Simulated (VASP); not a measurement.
TlI (distorted zincblende), PBE single-point calculation: the unnamed code's output and VASP's

```
CELL_PARAMETERS angstrom
0.16650 3.92630 3.92180
3.93520 0.10010 3.98820
4.02550 4.08300 0.00980
ATOMIC_POSITIONS crystal
Tl 0.00300 0.96090 0.03000
I 0.22510 0.27740 0.23490
```

The unnamed code printed

```
SCF 1 converged in 7 iterations: F = -18958.169193 eV  dr2 = 1.04e-8
  greatest PAW one-centre occupation: 0.999 electrons in one spin orbital (limit 2), on the I atom at site 1 (counted from 0), in its partial waves of l = 2
SCF converged after 7 iterations
Free energy (F): -18958.169193 eV
Harris-Foulkes:  -18958.169193 eV  (|F-HF|=7.26e-9)
Internal energy: -18958.169193 eV  (E = F + TS)
E sigma→0 (E₀):  -18958.169193 eV
Fermi energy:    3.010283 eV
--- Per-component energies (eV) ---
  E_band       = -525.161216
  E_kinetic    = 520.018849
  E_local      = -3948.327306  (includes V_loc(G=0)·N_el)
  E_nonlocal   = 227.033319
  E_hartree    = 1816.044401
  E_xc         = -358.820798
  E_vxc        = -270.204856  (∫ρ·V_xc dr)
  E_paw        = -14978.170658  (= ΣΔE_a)
  E_vpaw       = -685.767256  (= ΣTr[D̂ρ^β])
  E_aug_tail   = 0.000023  (compensation charges beyond the density's cutoff)
  E_ewald      = -2235.947022
  E_smearing   = -0.000000  (= −TS)
  E_closure    = 0.000000  (closes the sum)
  Σ components = -18958.169193   (vs F -18958.169193, Δ=0.00e0)
--- Forces (eV/Å), atoms counted from 1 ---
  atom   1  Tl     0.23880937    -0.35812676     0.39160574
  atom   2  I     -0.23876893     0.35808800    -0.39155569
  max |Σ_I F_I| component: 5.01e-5 eV/Å
--- Stress (GPa, compression-positive) ---
        0.834950      -0.711069       0.825283
       -0.711069       0.658595      -0.419314
        0.825283      -0.419314       0.879299
  P = ⅓ Tr σ = 0.7909 GPa (7.909 kbar)
--- Band table (eV; the first three rows and the last of 112) ---
  k-point 0: bands = ["-41.9466", "-41.9400", "-41.9315", "-41.9111", "-41.9104", "-9.7113", "-8.4734", "-8.4705", "-8.4421", "-8.4335", "-8.4249", "-2.2277", "0.3662", "0.6722", "0.7800", "5.1298", "5.3157", "5.7828", "7.1057"]
  k-point 1: bands = ["-41.9466", "-41.9400", "-41.9315", "-41.9111", "-41.9104", "-9.7051", "-8.4727", "-8.4693", "-8.4408", "-8.4340", "-8.4063", "-2.3572", "0.3178", "0.6457", "0.7914", "5.0319", "5.3201", "5.9018", "7.8551"]
  k-point 2: bands = ["-41.9466", "-41.9400", "-41.9315", "-41.9111", "-41.9104", "-9.6933", "-8.4709", "-8.4664", "-8.4396", "-8.4353", "-8.3662", "-2.5984", "0.2334", "0.5854", "0.7590", "5.1972", "5.3739", "6.1244", "8.6291"]
  k-point 111: bands = ["-41.9466", "-41.9400", "-41.9316", "-41.9111", "-41.9104", "-9.6770", "-8.4757", "-8.4663", "-8.4394", "-8.4331", "-8.3249", "-2.9763", "0.2093", "0.6242", "1.0337", "5.3413", "5.5670", "6.4324", "8.7718"]
```

The two codes use different PAW datasets and cutoffs. VASP's cell holds 20 valence electrons and the unnamed code's 30. The unnamed code's stress includes a Pulay correction; VASP's doesn't.

What does VASP give for the same cell and level of theory?

gap between bands v and c on the k mesh 2.56 eV; least direct gap on the k mesh 2.71 eV; pressure 0.8 GPa; largest force 0.58 eV/Å.

From OUTCAR

```
k-points           NKPTS =    112   k-points in BZ     NKDIM =    112   number of bands    NBANDS=     17

   NELECT =      20.0000    total number of electrons

   dimension x,y,z NGX =    42 NGY =   42 NGZ =   48
   dimension x,y,z NGXF=    84 NGYF=   84 NGZF=   96

  energy-cutoff  :      520.00
  volume of cell :      121.61
      direct lattice vectors                 reciprocal lattice vectors
     0.166500000  3.926300000  3.921800000    -0.133899223  0.131704370  0.128814155
     3.935200000  0.100100000  3.988200000     0.131361436 -0.129810043  0.124382042
     4.025500000  4.083000000  0.009800000     0.125539857  0.121450678 -0.126919828

 k-points in reciprocal lattice and weights: KPOINTS created by Atomic Simulation Env
   0.00000000  0.00000000  0.00000000       0.005
   0.16666667 -0.00000000  0.00000000       0.009
   0.33333333  0.00000000  0.00000000       0.009
   0.50000000  0.00000000  0.00000000       0.005
   0.00000000  0.16666667  0.00000000       0.009
   0.16666667  0.16666667  0.00000000       0.009
   0.33333333  0.16666667  0.00000000       0.009
   0.50000000  0.16666667  0.00000000       0.009
   ...

 E-fermi :   0.4048

 k-point     1 :       0.0000    0.0000    0.0000
  band No.  band energies     occupation
      1     -11.4299      2.00000
      2     -10.1911      2.00000
      3     -10.1883      2.00000
      4     -10.1576      2.00000
      5     -10.1481      2.00000
      6     -10.1390      2.00000
      7      -3.9589      2.00000
      8      -1.3516      2.00000
      9      -1.0471      2.00000
     10      -0.9400      2.00000
     11       3.4069      0.00000
     12       3.5925      0.00000
     13       4.0604      0.00000
     14       5.3819      0.00000
     15       8.0978      0.00000
     16       8.2031      0.00000
     17       8.7426      0.00000

 k-point     2 :       0.1667   -0.0000    0.0000
  band No.  band energies     occupation
      1     -11.4217      2.00000
      2     -10.1929      2.00000
      3     -10.1861      2.00000
      4     -10.1559      2.00000
      5     -10.1487      2.00000
      6     -10.1086      2.00000
      7      -4.1450      2.00000
      8      -1.4331      2.00000
      9      -1.0615      2.00000
     10      -0.8862      2.00000
     11       3.3929      0.00000
     12       3.4894      0.00000
     13       4.1608      0.00000
     14       6.2202      0.00000
     15       7.6717      0.00000
     16       7.7571      0.00000
     17       8.5898      0.00000

 k-point     3 :       0.3333    0.0000    0.0000
  band No.  band energies     occupation
      1     -11.4065      2.00000
      2     -10.1924      2.00000
      3     -10.1822      2.00000
      4     -10.1570      2.00000
      5     -10.1453      2.00000
      6     -10.0461      2.00000
      7      -4.4793      2.00000
      8      -1.5582      2.00000
      9      -1.1360      2.00000
     10      -0.8791      2.00000
     11       3.4542      0.00000
     12       3.7151      0.00000
     13       4.4870      0.00000
     14       6.8197      0.00000
     15       7.6405      0.00000
     16       7.8610      0.00000
     17       8.8844      0.00000

 k-point     4 :       0.5000    0.0000    0.0000
  band No.  band energies     occupation
      1     -11.3995      2.00000
      2     -10.1918      2.00000
      3     -10.1802      2.00000
      4     -10.1580      2.00000
      5     -10.1430      2.00000
      6     -10.0127      2.00000
      7      -4.6341      2.00000
      8      -1.6111      2.00000
      9      -1.1758      2.00000
     10      -0.9194      2.00000
     11       3.4517      0.00000
     12       4.0927      0.00000
     13       4.6114      0.00000
     14       6.9127      0.00000
     15       7.8701      0.00000
     16       8.2575      0.00000
     17       8.6806      0.00000

 k-point     5 :       0.0000    0.1667    0.0000
  band No.  band energies     occupation
      1     -11.4182      2.00000
      2     -10.1908      2.00000
      3     -10.1893      2.00000
      4     -10.1530      2.00000
      5     -10.1454      2.00000
      6     -10.1093      2.00000
      7      -4.2808      2.00000
      8      -1.1512      2.00000
      9      -1.1038      2.00000
     10      -0.9297      2.00000
     11       3.5552      0.00000
     12       3.6876      0.00000
     13       3.8453      0.00000
     14       6.2756      0.00000
     15       7.5204      0.00000
     16       7.7045      0.00000
     17       8.8808      0.00000

 ...

  Total        0.6185405      0.4841721      0.6518900     -0.5426474     -0.3203009      0.6278744
  in kB        8.1494187      6.3790824      8.5888060     -7.1495093     -4.2200406      8.2723951
  external PRESSURE =       7.7057690 kB  Pullay stress =       0.0000000 kB

 POSITION                                       TOTAL-FORCE (eV/Angst)
 -----------------------------------------------------------------------------------
      3.90260      0.23045      3.84432         0.239963     -0.359128      0.392575
      2.07469      1.87067      1.99143        -0.239963      0.359128     -0.392575
 -----------------------------------------------------------------------------------
    total drift:                               -0.000120     -0.000051      0.000102

  FREE ENERGIE OF THE ION-ELECTRON SYSTEM (eV)
  ---------------------------------------------------
  free  energy   TOTEN  =        -4.8574966156 eV

  energy  without entropy=       -4.8574966155  energy(sigma->0) =       -4.85749662
```

Time and hardware: the PBE single point behind this (2 atoms in its input) needed 4.5 min on one MPI rank of Intel Xeon Platinum 8488C. Command: `mpirun -np 1 vasp_std`. The host was shared, so the time is rough.
